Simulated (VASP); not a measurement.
VASP runs on RbBr (space group Fm-3m) share one base input (PBE GGA, plane waves, VASP's PBE PAW potentials (set 64)) and change the settings named in each case.

File KPOINTS:
```
kpoints
0
G
 7 7 7
0 0 0
```

### INCAR
```
LWAVE = F
SYSTEM = RbBr
ALGO = Normal
LCHARG = F
EDIFF = 1E-6
LASPH = T   ! aspherical one-centre terms
PREC = Accurate
SIGMA = 0.01   ! width (eV)
ISIF = 2   ! forces and stress, cell fixed
ISMEAR = 0
LREAL = F   ! projection in real space or not
ENCUT = 300
LMAXMIX = 4
GGA = PE   ! PBE
NELM = 100   ! most electronic steps
```

File POSCAR:
```
RbBr
1
    0.0000000000     3.4524940000     3.4524940000
    3.4524940000     0.0000000000     3.4524940000
    3.4524940000     3.4524940000     0.0000000000
Rb Br
1 1
Direct
  0.0000000000   0.0000000000   0.0000000000
  0.5000000000   0.5000000000   0.5000000000
```

POTCAR, in this order: Rb_sv Br (PBE.64 set). Program: vasp_std.

```
change                                                                                                              E (eV/atom)  P (GPa)  gap on the mesh (eV)
------------------------------------------------------------------------------------------------------------------  -----------  -------  --------------------
base run                                                                                                                -3.0535     0.63                  4.31
GGA = PS                                                                                                                -3.1770    -0.35                  4.16
GGA_COMPAT = .FALSE., LNONCOLLINEAR = .TRUE., LSORBIT = .TRUE., MAGMOM = 0.0 0.0 0.0 0.0 0.0 0.0, program vasp_ncl      -3.0792     0.63                  4.15
KPOINTS 4×4×4 Γ-centred mesh                                                                                            -3.0534     0.63                  4.31
```
 Energies of different potentials or functionals have different zeros. At this cut-off the stress carries a Pulay error, which pulls relaxed volumes low.

The structure comes from a computed database's RbBr entry; how it stands against other phases isn't given here. The cell was not relaxed at this level.
